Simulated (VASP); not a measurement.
A convergence study with VASP on Hf (hcp): one setting is varied, all else stays as given below, so the limit is that of these other settings. Each run relaxes cell and ions from the cell shown. The basis is that of the starting cell, so low cut-offs carry a Pulay error.

```yaml
crystal:
  lattice:
    - [1.59500, -2.76262, 0.00000]
    - [1.59500, 2.76262, 0.00000]
    - [0.00000, 0.00000, 5.05000]
  atoms:
    - { symbol: Hf, position: [0.33333, 0.66667, 0.25000] }
    - { symbol: Hf, position: [0.66667, 0.33333, 0.75000] }
```

Method: PBEsol GGA, VASP's PBE PAW potentials (set 64) (plane waves; VASP). The tightest run used: 700 eV cut-off, 11×11×6 Γ-centred mesh, first-order Methfessel-Paxton smearing of 0.10 eV, potentials Hf_pv.

Problem. The settings run are ENCUT = 150; ENCUT = 200; ENCUT = 250; ENCUT = 300; ENCUT = 350; ENCUT = 400; ENCUT = 450; ENCUT = 500; ENCUT = 550; ENCUT = 600; ENCUT = 650; ENCUT = 700. From which on does the relaxed volume stay within 0.05 Å³/atom of the tightest run?

Solution. From ENCUT = 350 on: it is off by 0.022 there and by no more than 0.05 in any finer run, while ENCUT = 300 is off by 0.056.
```tsv
setting	relaxed volume (Å³/atom)	E (eV/atom)	plane waves	difference judged (Å³/atom)
ENCUT = 150	18.787	-10.7053	196	2.756
ENCUT = 200	21.147	-10.4885	300	0.396
ENCUT = 250	21.430	-10.4997	414	0.113
ENCUT = 300	21.487	-10.4999	538	0.056
ENCUT = 350	21.522	-10.4997	683	0.022
ENCUT = 400	21.526	-10.5002	825	0.017
ENCUT = 450	21.533	-10.5006	994	0.011
ENCUT = 500	21.539	-10.5006	1148	0.004
ENCUT = 550	21.541	-10.5006	1319	0.002
ENCUT = 600	21.541	-10.5008	1508	0.002
ENCUT = 650	21.542	-10.5009	1713	0.001
ENCUT = 700	21.543	-10.5010	1892	0.000
```

The crystal is elemental Hf in the hcp structure.
